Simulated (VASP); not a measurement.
Data:

```yaml
crystal:
  lattice:
    - [0.00000, 2.77266, 2.77266]
    - [2.77266, 0.00000, 2.77266]
    - [2.77266, 2.77266, 0.00000]
  atoms:
    - { symbol: Ag, position: [0.00124, 0.99338, 0.99565] }
    - { symbol: Cl, position: [0.49876, 0.50662, 0.50435] }
```

Calculation: PBE GGA, VASP's PBE PAW potentials (set 64) (plane waves; VASP). Run with 300 eV cut-off, 8×8×8 Γ-centred mesh, Gaussian smearing of 0.010 eV, potentials Ag Cl.

At this cut-off the stress carries a Pulay error, which pulls relaxed volumes low.

Task: Give the stress tensor in GPa (positive for a compressed cell).

Result: 
```
 1.37  -0.02  -0.03
-0.02   1.21  -0.01
-0.03  -0.01   1.24
```
The pressure is its mean diagonal, 1.27 GPa.

The structure comes from a computed database's AgCl entry; how it stands against other phases isn't given here. The cell was not relaxed at this level, atoms are displaced from their ideal sites.
